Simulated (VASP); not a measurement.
A run of VASP 6.6.1 is set up as follows.

Contents of INCAR:

```
PREC     = Normal         # precision mode
ENCUT    = 520            # plane-wave cutoff, eV
EDIFF    = 1E-4           # SCF threshold, eV
ISMEAR   = 0              # smearing method
SIGMA    = 0.15           # smearing width, eV
LREAL    = False          # projectors in reciprocal space
LASPH    = True           # aspherical terms in the spheres
NELM     = 60             # most SCF steps
ALGO     = Fast           # electronic algorithm
ISIF     = 3              # what is computed and relaxed
LWAVE    = False          # write WAVECAR
LCHARG   = False          # write CHGCAR
GGA      = PE             # functional
IBRION   = 2              # ionic algorithm
NSW      = 24             # ionic steps
EDIFFG   = -0.08          # ionic threshold
```

The input KPOINTS:

```
regular mesh
0
Gamma
  4 4 4
```

Contents of POSCAR:

```
Ge3P4
1.0
   -2.5181349400      2.5181349400      5.0081724900
    2.5181349400     -2.5181349400      5.0081724900
    2.5181349400      2.5181349400     -5.0081724900
Ge P
3 4
Direct
    0.2500000000      0.7500000000      0.5000000000
    0.5000000000      0.5000000000      0.0000000000
    0.7500000000      0.2500000000      0.5000000000
    0.0000000000      0.5000000000      0.5000000000
    0.2505974800      0.2505974800      0.0000000000
    0.5000000000      0.0000000000      0.5000000000
    0.7494025200      0.7494025200      0.0000000000
```

Potentials or basis: VASP PAW PBE potentials, release 64 (Ge_d, P).

Launch:

```bash
$ cat potpaw_PBE.64/Ge_d/POTCAR potpaw_PBE.64/P/POTCAR > POTCAR
$ mpirun -np 1 vasp_std > vasp.out
```

**Question.** What does it give for the space group after relaxing (to 0.05 Å)?

**Answer.** I4/mmm (No. 139).

**Question.** Predict the band gap on the k mesh.

**Answer.** None (metal or under the smearing width).

The path:
| step | energy change (eV) | largest force (eV/Å) | pressure (GPa) | volume (Å³) |
| --- | --- | --- | --- | --- |
| 1 | 0.0000 | 0.0560 | 1.59 | 127.03 |
| 2 | -0.0254 | 0.1071 | 0.75 | 130.36 |
| 3 | -0.0085 | 0.1567 | -1.11 | 133.79 |
| 4 | -0.0232 | 0.1268 | -1.46 | 131.83 |
| 5 | -0.0255 | 0.1133 | 0.92 | 130.90 |
| 6 | -0.0247 | 0.1225 | -1.73 | 131.36 |
| 7 | -0.0253 | 0.1157 | 0.53 | 131.07 |
| 8 | -0.0250 | 0.1202 | -0.77 | 131.22 |
| 9 | -0.0239 | 0.0427 | 0.96 | 129.43 |
| 10 | -0.0264 | 0.0880 | 0.15 | 130.46 |
| 11 | -0.0264 | 0.0957 | 0.19 | 130.49 |
| 12 | -0.0260 | 0.1037 | -1.51 | 130.85 |
| 13 | -0.0264 | 0.0901 | 1.31 | 130.51 |
| 14 | -0.0262 | 0.0969 | -0.64 | 130.68 |
| 15 | -0.0263 | 0.0937 | -0.32 | 130.61 |
| 16 | -0.0263 | 0.0882 | 0.24 | 130.55 |
| 17 | -0.0263 | 0.0924 | 0.16 | 130.56 |
| 18 | -0.0263 | 0.0956 | 0.05 | 130.57 |
| 19 | -0.0271 | 0.0670 | -0.11 | 130.64 |

Caveat: the k mesh is coarse (spacing up to 0.44 Å⁻¹), so the values aren't converged; the relaxation stopped at a loose force limit of 0.08 eV/Å, so its end isn't a converged minimum.

Timing: the PBE cell relaxation behind this (7 atoms in its input) took 2.5 min of wall time on one MPI rank of Intel Xeon 6975P-C (Granite Rapids). The host was shared with other jobs.
